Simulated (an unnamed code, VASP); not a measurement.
# HfS2 in two plane-wave programs, part 2 of 2

One calculation is typed for both programs; each brings its own data sets. How far apart do they land? The cell is taken from a series of runs on this material, whose earlier steps may have relaxed, scaled, displaced or heated it; both programs get it as it stands.

VASP 6.6.1 and the unnamed code.

So far: The structure; the unnamed code: zone-centre phonons, PBE with D3(BJ); VASP: zone-centre phonons, PBE with D3(BJ).

## Step 3: VASP: zone-centre phonons, PBE with D3(BJ) (continued)

Level of this step: PBE with D3(BJ); plane waves and PAW (Hf_pv, S) (VASP).

Numbers of over 12 decimals in the logs are rounded to 6 here.

Parts of OUTCAR (step 3):

```text
ion  position               nearest neighbor table
   1  0.000  0.000  0.180-   4 2.54   4 2.54   4 2.54   5 2.54   5 2.54   5 2.54
   2  0.000  0.000  0.289-   6 2.54   6 2.54   6 2.54   7 2.54   7 2.54   7 2.54
   3  0.000  0.000  0.398-   9 2.54   9 2.54   9 2.54   8 2.54   8 2.54   8 2.54
   4  0.333  0.667  0.207-   1 2.54   1 2.54   1 2.54
   5  0.667  0.333  0.152-   1 2.54   1 2.54   1 2.54
   6  0.333  0.667  0.316-   2 2.54   2 2.54   2 2.54
   7  0.667  0.333  0.261-   2 2.54   2 2.54   2 2.54
   8  0.333  0.667  0.425-   3 2.54   3 2.54   3 2.54
   9  0.667  0.333  0.370-   3 2.54   3 2.54   3 2.54

  LATTYP: Found a hexagonal cell.
 ALAT       =     3.6102913678
 C/A-ratio  =    14.6802524784

 Subroutine GETGRP returns: Found 12 space group operations
 (whereof  6 operations were pure point group operations)

The static configuration has the point symmetry C_3v.
 The point group associated with its full space group is D_3d.

 Found     12 irreducible k-points:

   k-points           NKPTS =     12   k-points in BZ     NKDIM =     12   number of bands    NBANDS=     42

   dimension x,y,z NGX =    28 NGY =   28 NGZ =  392
   dimension x,y,z NGXF=    56 NGYF=   56 NGZF=  784

   ENCUT  =  500.0 eV  36.75 Ry    6.06 a.u.   6.58  6.58 96.63*2*pi/ulx,y,z

   NELECT =      66.0000    total number of electrons

 k-points in reciprocal lattice and weights: Automatic mesh
   0.00000000  0.00000000  0.00000000       0.012
   0.11111111 -0.00000000  0.00000000       0.074
   0.22222222  0.00000000  0.00000000       0.074
   0.33333333 -0.00000000  0.00000000       0.074
   0.44444444  0.00000000  0.00000000       0.074
   0.11111111  0.11111111  0.00000000       0.074
   0.22222222  0.11111111  0.00000000       0.148
   0.33333333  0.11111111  0.00000000       0.148
   0.44444444  0.11111111  0.00000000       0.074
   0.22222222  0.22222222  0.00000000       0.074
   0.33333333  0.22222222  0.00000000       0.148
   0.33333333  0.33333333  0.00000000       0.025

 Edisp (eV)   -2.70592

 average (electrostatic) potential at core
       1 -45.5482       2 -45.5492       3 -45.5884       4 -93.5455       5 -93.4923
       6 -93.5866       7 -93.5489       8 -93.5321       9 -93.5842

 E-fermi :  -2.5443

 k-point     1 :       0.0000    0.0000    0.0000
  band No.  band energies     occupation
    ...
     29      -3.2465      2.00000
     30      -3.1654      2.00000
     31      -3.1654      2.00000
     32      -3.1110      2.00000
     33      -3.1110      2.00000
     34      -1.1040      0.00000
     35      -1.1040      0.00000
     36      -1.0775      0.00000
     37      -1.0775      0.00000
     38      -1.0438      0.00000
    ...

 k-point     2 :       0.1111   -0.0000    0.0000
  band No.  band energies     occupation
    ...
     29      -3.6823      2.00000
     30      -3.5838      2.00000
     31      -3.4872      2.00000
     32      -3.4212      2.00000
     33      -3.1951      2.00000
     34      -1.1184      0.00000
     35      -1.0877      0.00000
     36      -1.0556      0.00000
     37      -0.6860      0.00000
     38      -0.6633      0.00000
    ...

 k-point     3 :       0.2222    0.0000    0.0000
  band No.  band energies     occupation
    ...
     29      -3.9663      2.00000
     30      -3.9045      2.00000
     31      -3.8912      2.00000
     32      -3.6530      2.00000
     33      -3.3753      2.00000
     34      -1.4347      0.00000
     35      -1.4113      0.00000
     36      -1.3786      0.00000
     37       0.0239      0.00000
     38       0.0513      0.00000
    ...

 Edisp (eV)   -2.70551

[...]
-----------------------------------------------------------------------------------
    total drift:                               -0.000000     -0.000000      0.000739

  FREE ENERGIE OF THE ION-ELECTRON SYSTEM (eV)
  ---------------------------------------------------
  free  energy   TOTEN  =       -71.3557219591 eV

  energy  without entropy=      -71.3557219591  energy(sigma->0) =      -71.35572196

 Eigenvectors and eigenvalues of the dynamical matrix
 ----------------------------------------------------

   1 f  =    9.874367 THz    62.042475 2PiTHz  329.373413 cm-1    40.837080 meV
             X         Y         Z           dx          dy          dz
      0.000000  0.000000  9.521062    -0.000000    0.000000    0.149222
      0.000000  0.000000 15.300000    -0.000000   -0.000000    0.000000
      0.000000  0.000000 21.078938    -0.000000    0.000000   -0.149222
     -0.000000  2.084403 10.976380    -0.000000   -0.000000   -0.463075
      1.805146  1.042201  8.062468    -0.000000    0.000000    0.078233
     -0.000000  2.084403 16.754676    -0.000000   -0.000000   -0.507123
      1.805146  1.042201 13.845324     0.000000    0.000000    0.507123
     -0.000000  2.084403 22.537532     0.000000   -0.000000   -0.078233
      1.805146  1.042201 19.623620     0.000000   -0.000000    0.463075

   2 f  =    9.835321 THz    61.797146 2PiTHz  328.071003 cm-1    40.675602 meV
             X         Y         Z           dx          dy          dz
      0.000000  0.000000  9.521062    -0.000000    0.000000    0.167780
      0.000000  0.000000 15.300000    -0.000000   -0.000000   -0.328246
      0.000000  0.000000 21.078938    -0.000000   -0.000000    0.167780
     -0.000000  2.084403 10.976380    -0.000000   -0.000000   -0.490897
      1.805146  1.042201  8.062468    -0.000000    0.000000    0.066660
     -0.000000  2.084403 16.754676    -0.000000   -0.000000    0.415395
      1.805146  1.042201 13.845324     0.000000    0.000000    0.415395
     -0.000000  2.084403 22.537532     0.000000    0.000000    0.066660
      1.805146  1.042201 19.623620     0.000000    0.000000   -0.490897

   3 f  =    9.656611 THz    60.674276 2PiTHz  322.109868 cm-1    39.936516 meV
             X         Y         Z           dx          dy          dz
      0.000000  0.000000  9.521062    -0.000000   -0.000000   -0.319695
      0.000000  0.000000 15.300000     0.000000    0.000000    0.000000
      0.000000  0.000000 21.078938     0.000000    0.000000    0.319695
     -0.000000  2.084403 10.976380     0.000000    0.000000    0.161616
      1.805146  1.042201  8.062468    -0.000000   -0.000000    0.590781
     -0.000000  2.084403 16.754676     0.000000    0.000000   -0.150510
      1.805146  1.042201 13.845324    -0.000000   -0.000000    0.150510
     -0.000000  2.084403 22.537532     0.000000   -0.000000   -0.590781
      1.805146  1.042201 19.623620    -0.000000    0.000000   -0.161616

   4 f  =    9.644947 THz    60.600990 2PiTHz  321.720807 cm-1    39.888278 meV
             X         Y         Z           dx          dy          dz
      0.000000  0.000000  9.521062    -0.000000   -0.000000    0.142201
      0.000000  0.000000 15.300000     0.000000   -0.000000   -0.209955
      0.000000  0.000000 21.078938    -0.000000   -0.000000    0.142201
     -0.000000  2.084403 10.976380     0.000000   -0.000000    0.247354
      1.805146  1.042201  8.062468    -0.000000    0.000000   -0.580105
     -0.000000  2.084403 16.754676     0.000000   -0.000000    0.245016
      1.805146  1.042201 13.845324    -0.000000    0.000000    0.245016
     -0.000000  2.084403 22.537532     0.000000    0.000000   -0.580105
      1.805146  1.042201 19.623620     0.000000   -0.000000    0.247354

   5 f  =    9.622014 THz    60.456900 2PiTHz  320.955853 cm-1    39.793436 meV
             X         Y         Z           dx          dy          dz
      0.000000  0.000000  9.521062    -0.000000    0.000000   -0.070416
      0.000000  0.000000 15.300000     0.000000   -0.000000   -0.000000
      0.000000  0.000000 21.078938     0.000000   -0.000000    0.070416
     -0.000000  2.084403 10.976380     0.000000   -0.000000    0.443926
      1.805146  1.042201  8.062468    -0.000000    0.000000   -0.279068
     -0.000000  2.084403 16.754676     0.000000   -0.000000   -0.469140
      1.805146  1.042201 13.845324    -0.000000    0.000000    0.469140
     -0.000000  2.084403 22.537532     0.000000    0.000000    0.279068
      1.805146  1.042201 19.623620    -0.000000   -0.000000   -0.443926

   6 f  =    9.604743 THz    60.348378 2PiTHz  320.379730 cm-1    39.722006 meV
             X         Y         Z           dx          dy          dz
      0.000000  0.000000  9.521062    -0.000000    0.000000   -0.284567
      0.000000  0.000000 15.300000     0.000000   -0.000000   -0.318293
      0.000000  0.000000 21.078938     0.000000    0.000000   -0.284567
     -0.000000  2.084403 10.976380     0.000000   -0.000000    0.368012
      1.805146  1.042201  8.062468    -0.000000    0.000000    0.303320
     -0.000000  2.084403 16.754676     0.000000   -0.000000    0.375406
      1.805146  1.042201 13.845324    -0.000000    0.000000    0.375406
     -0.000000  2.084403 22.537532     0.000000   -0.000000    0.303320
      1.805146  1.042201 19.623620    -0.000000    0.000000    0.368012

   7 f  =    7.653268 THz    48.086900 2PiTHz  255.285534 cm-1    31.651358 meV
             X         Y         Z           dx          dy          dz
      0.000000  0.000000  9.521062    -0.000000   -0.001345    0.000000
      0.000000  0.000000 15.300000    -0.000000    0.000000   -0.000000
      0.000000  0.000000 21.078938     0.000000    0.001345   -0.000000
     -0.000000  2.084403 10.976380     0.000005    0.226928    0.000000
      1.805146  1.042201  8.062468    -0.000005   -0.213318    0.000000
     -0.000000  2.084403 16.754676     0.000014    0.634820    0.000000
      1.805146  1.042201 13.845324    -0.000014   -0.634820    0.000000
     -0.000000  2.084403 22.537532     0.000005    0.213318    0.000000
      1.805146  1.042201 19.623620    -0.000005   -0.226928   -0.000000

   8 f  =    7.653268 THz    48.086900 2PiTHz  255.285534 cm-1    31.651358 meV
             X         Y         Z           dx          dy          dz
      0.000000  0.000000  9.521062     0.001345   -0.000000   -0.000000
      0.000000  0.000000 15.300000     0.000000   -0.000000   -0.000000
      0.000000  0.000000 21.078938    -0.001345    0.000000    0.000000
     -0.000000  2.084403 10.976380    -0.226928    0.000005    0.000000
      1.805146  1.042201  8.062468     0.213318   -0.000005   -0.000000
     -0.000000  2.084403 16.754676    -0.634820    0.000014   -0.000000
      1.805146  1.042201 13.845324     0.634820   -0.000014    0.000000
     -0.000000  2.084403 22.537532    -0.213318    0.000005   -0.000000
      1.805146  1.042201 19.623620     0.226928   -0.000005   -0.000000

   9 f  =    7.600258 THz    47.753832 2PiTHz  253.517332 cm-1    31.432129 meV
             X         Y         Z           dx          dy          dz
      0.000000  0.000000  9.521062    -0.000000   -0.003482    0.000000
      0.000000  0.000000 15.300000    -0.000000   -0.000109   -0.000000
      0.000000  0.000000 21.078938    -0.000000   -0.003482    0.000000
     -0.000000  2.084403 10.976380     0.000005    0.507196   -0.000000
      1.805146  1.042201  8.062468    -0.000005   -0.492648   -0.000000
     -0.000000  2.084403 16.754676    -0.000000   -0.006196   -0.000000
      1.805146  1.042201 13.845324    -0.000000   -0.006196    0.000000
     -0.000000  2.084403 22.537532    -0.000005   -0.492648    0.000000
      1.805146  1.042201 19.623620     0.000005    0.507196    0.000000

  10 f  =    7.600258 THz    47.753832 2PiTHz  253.517332 cm-1    31.432129 meV
             X         Y         Z           dx          dy          dz
      0.000000  0.000000  9.521062     0.003482   -0.000000   -0.000000
      0.000000  0.000000 15.300000     0.000109   -0.000000    0.000000
      0.000000  0.000000 21.078938     0.003482   -0.000000    0.000000
     -0.000000  2.084403 10.976380    -0.507196    0.000005   -0.000000
      1.805146  1.042201  8.062468     0.492648   -0.000005   -0.000000
     -0.000000  2.084403 16.754676     0.006196   -0.000000    0.000000
    [... 204 further lines ...]
      1.805146  1.042201 13.845324     0.000000   -0.000000    0.211745
     -0.000000  2.084403 22.537532     0.000000   -0.000000    0.208975
      1.805146  1.042201 19.623620     0.000000   -0.000000    0.208999

 ELASTIC MODULI CONTR FROM IONIC RELAXATION (kBar)
 Direction    XX          YY          ZZ          XY          YZ          ZX
 --------------------------------------------------------------------------------
 XX        -155.9133   -100.7744   -228.3202     -0.0000     85.5365      0.0000
 YY        -100.7744   -155.9133   -228.3202      0.0000    -85.5365     -0.0000
 ZZ        -228.3202   -228.3202   -448.1873      0.0000      0.0000     -0.0000
 XY          -0.0000      0.0000      0.0000    -27.5694      0.0000     85.5364
 YZ          85.5365    -85.5365      0.0000      0.0000   -265.7966     -0.0000
 ZX           0.0000     -0.0000     -0.0000     85.5364     -0.0000   -265.7958
 --------------------------------------------------------------------------------

 total charge
# of ion       s       p       d       tot
------------------------------------------
    1        0.311   6.530   1.440   8.282
    2        0.312   6.535   1.451   8.298
    3        0.311   6.530   1.440   8.282
    4        1.343   2.429   0.000   3.772
    5        1.342   2.430   0.000   3.771
    6        1.343   2.432   0.000   3.775
    7        1.343   2.432   0.000   3.775
    8        1.342   2.430   0.000   3.771
    9        1.343   2.429   0.000   3.772
--------------------------------------------------
tot          8.990  34.178   4.331  47.498

[... 3 further parts left out ...]
```

CONTCAR:

```
HfS2
   1.00000000000000
     3.6102913677999999    0.0000000000000000    0.0000000000000000
    -1.8051456839000000    3.1266040396000001    0.0000000000000000
     0.0000000000000000    0.0000000000000000   52.9999887999999970
  Hf              S
     3     6
Direct
     0.0000000000000000    0.0000000000000000    0.1796427188999985
     0.0000000000000000    0.0000000000000000    0.2886793062999971
     0.0000000000000000    0.0000000000000000    0.3977158937000027
     0.3333333332999970    0.6666666667000030    0.2071015467999970
     0.6666666667000030    0.3333333332999970    0.1521220646000003
     0.3333333332999970    0.6666666667000030    0.3158430145722657
     0.6666666667000030    0.3333333332999970    0.2612325790000014
     0.3333333332999970    0.6666666667000030    0.4252365478999991
     0.6666666667000030    0.3333333332999970    0.3702570657999971
```

The last energy, forces, stress and levels in OUTCAR belong to the last displaced cell, not to the cell of POSCAR.

Levels, forces or a CONTCAR printed for this step are those of its last displaced cell, not of the structure at rest.

## Step 4: Comparison

Known differences besides the potentials themselves: fixed occupations in the unnamed code, narrow Gaussian smearing in VASP; the unnamed code cuts the interaction across the vacuum, VASP repeats the sheet without a dipole correction; the data sets hold 114 valence electrons in the unnamed code (on its PAW soft_1 files) and 66 in VASP; the cutoff is 420 eV in the unnamed code and 500 eV in VASP; the unnamed code takes the dispersion share of the force constants at frozen C6 weights, VASP differentiates the full forces; VASP uses finite displacements, the unnamed code perturbation theory. Total energies have different zeros and are not compared.

The two programs side by side:

| quantity | unnamed code | VASP | difference |
| --- | --- | --- | --- |
| optical mode 1 to 2 (cm⁻¹) | 12.5 | 13.3 | -0.8 |
| optical mode 3 to 4 (cm⁻¹) | 21.5 | 21.6 | -0.1 |
| optical mode 5 (cm⁻¹) | 24.0 | 24.6 | -0.5 |
| optical mode 6 (cm⁻¹) | 42.2 | 42.1 | +0.1 |
| optical mode 7 to 8 (cm⁻¹) | 148.8 | 146.6 | +1.45 % |
| optical mode 9 to 10 (cm⁻¹) | 149.8 | 147.7 | +1.42 % |
| optical mode 11 to 12 (cm⁻¹) | 153.9 | 151.8 | +1.38 % |
| optical mode 13 to 14 (cm⁻¹) | 253.9 | 253.1 | +0.34 % |
| optical mode 15 to 16 (cm⁻¹) | 254.4 | 253.5 | +0.34 % |
| optical mode 17 to 18 (cm⁻¹) | 256.2 | 255.3 | +0.35 % |
| optical mode 19 (cm⁻¹) | 320.9 | 320.4 | +0.15 % |
| optical mode 20 (cm⁻¹) | 321.3 | 321.0 | +0.10 % |
| optical mode 21 (cm⁻¹) | 321.7 | 321.7 | -0.01 % |
| optical mode 22 (cm⁻¹) | 321.8 | 322.1 | -0.11 % |
| optical mode 23 (cm⁻¹) | 327.8 | 328.1 | -0.09 % |
| optical mode 24 (cm⁻¹) | 329.3 | 329.4 | -0.03 % |

Modes are paired by rising frequency, not by their patterns, so a pair may set unlike modes beside each other; they are those without the splitting of longitudinal modes. Where the cell holds vacuum, a pressure given here is an average over it and none of the material.

## Step 5: Results

```json
{
 "r.m.s. difference of the optical zone-centre modes, each program's sorted by frequency (zone-centre phonons, PBE with D3(BJ))": "1.2 cm⁻¹",
 "difference in optical mode 7 to 8 (zone-centre phonons, PBE with D3(BJ))": "+1.5 %"
}
```

In words: The r.m.s. difference of the optical zone-centre modes, each program's sorted by frequency is 1.2 cm⁻¹ (zone-centre phonons, PBE with D3(BJ)). The data sets hold unlike numbers of valence electrons (114 in the unnamed code and 66 in VASP), so part of the differences may come from the potentials. Among the rows given in per cent, the largest difference of the zone-centre phonons, PBE with D3(BJ) pair is in optical mode 7 to 8, +1.5 %. How closely two codes agree says nothing of how well the functional describes the real material.

Wall times of the underlying runs (PBE+D3(BJ), HfS2, 9 atoms, k-mesh 9×9×1), on shared hosts:

| program | run | cutoff | hardware | wall time |
| --- | --- | --- | --- | --- |
| VASP | finite displacements | 500 eV | 2 MPI ranks of AMD EPYC 9R45 (Zen 5) | not given |
| unnamed code | DFPT phonons | 420 eV | 8 threads of Arm Neoverse V1 | 8.5 min |

[Lines on the potential files, build, host, timing and source positions are cut from VASP's logs without a mark.]

[Logs are printed without paths, hosts, clocks, repeated set-up lines and the standing remarks that a program may print on its own settings, such as how far it seeks lower states.]

[Hosts, paths, dates, database ids (printed as entryN), source tags and the programs' standing remarks are cut or masked in the printed files.]

[VASP runs that did not converge can be left out without a line of their own.]
